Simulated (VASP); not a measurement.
A run of VASP 6.6.1:

INCAR

```
SYSTEM = Ga2Os
  PREC = Accurate
  ENCUT = 520
  EDIFF = 1E-7
  ISMEAR = 1
  SIGMA = 0.15
  LREAL = .False.
  LASPH = .True.
  NELM = 80
  ALGO = Normal
  ISIF = 2
  LWAVE = .False.
  LCHARG = .True.
  GGA = PE
  LELF = .True.
  LVHAR = .True.
  NBANDS = 43
```

The input KPOINTS:

```
regular mesh
0
Gamma
  4 4 4
  0 0 0
```

Contents of POSCAR:

```
Ga2Os
1.0
   -0.0807010000      4.6843750000      0.0601880000
    0.0887880000     -2.2866540000      4.1273510000
    3.9243610000      2.2720250000      0.0757340000
Os Ga
2 4
Direct
    0.9916042345      1.0044138080      0.0166502419
    0.5985083330      0.4813939625      0.8230930370
    0.2405008605      0.4957562047      0.5358606046
    0.6363243086      0.9786374062      0.6794152602
    0.3453996671      1.0041388731      0.3030013335
    0.9360949919      0.4863348570      0.1759270115
```

Potentials or basis: VASP PAW PBE potentials, release 64 (Os, Ga_d).

Launch:

```console
$ cat potpaw_PBE.64/Os/POTCAR potpaw_PBE.64/Ga_d/POTCAR > POTCAR
$ mpirun -np 1 vasp_std > vasp.out
```

Hardware: 1 thread of AMD EPYC 7R43 64-Core Processor (Zen 3), with other jobs on the host.

Question: Estimate the wall time of this run.

Answer: Wall time 3 min on 1 thread of AMD EPYC 7R43 64-Core Processor (Zen 3), with other jobs on the host, peak memory 0.22 GiB. Counts: scf iterations 16, k points 36.
